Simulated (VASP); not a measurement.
Method: PBE GGA, VASP's PBE PAW potentials (set 64) (plane waves; VASP).

VASP input:

### KPOINTS
```
Automatic mesh
0
Gamma
8 8 8
0 0 0
```

### POSCAR
```
YN
1
    0.0000000000     2.4276688475     2.4276688475
    2.4276688475     0.0000000000     2.4276688475
    2.4276688475     2.4276688475     0.0000000000
Y N
1 1
Direct
  0.0000000000   0.0000000000   0.0000000000
  0.5000000000   0.5000000000   0.5000000000
```

INCAR:
```
! general
SYSTEM   =  YN
PREC     =  Accurate
ENCUT    =  520
LREAL    =  F
LASPH    =  T

! electronic loop
EDIFF    =  1E-6
NELM     =  100
ALGO     =  Normal
LMAXMIX  =  4

! smearing
ISMEAR   =  0
SIGMA    =  0.05

! functional
GGA      =  PE

! output
LWAVE    =  T
LCHARG   =  F
```

POTCAR, in this order: Y_sv N (PBE.64 set). Program: vasp_std.

Predict the energy per atom (σ→0), pressure, band gap (on the k-mesh).

| Item | Result |
|---|---|
| energy per atom (σ→0) | -9.106 eV/atom |
| band gap (on the k-mesh) | 0.15 eV |
| pressure | 5.14 GPa |

File OSZICAR:
```
...
DAV:   7    -0.182306765207E+02    0.15053E+00   -0.12889E+00   848   0.869E+00    0.247E+01
DAV:   8    -0.182236035055E+02    0.70730E-02   -0.26160E-01   864   0.488E+00    0.889E+00
DAV:   9    -0.182126266089E+02    0.10977E-01   -0.42015E-02   836   0.177E+00    0.707E-01
DAV:  10    -0.182127622491E+02   -0.13564E-03   -0.77747E-04   872   0.282E-01    0.626E-01
DAV:  11    -0.182129650514E+02   -0.20280E-03   -0.88282E-04   788   0.331E-01    0.103E-01
DAV:  12    -0.182129541095E+02    0.10942E-04   -0.84478E-05   816   0.841E-02    0.124E-01
DAV:  13    -0.182129537141E+02    0.39542E-06   -0.28352E-06   792   0.174E-02
   1 F= -.18212954E+02 E0= -.18212936E+02  d E =-.360252E-04
```

The compound is YN in the rock salt structure. The cell is held fixed and isn't relaxed at this level: it is smaller than PBE's equilibrium cell, hence the positive pressure.
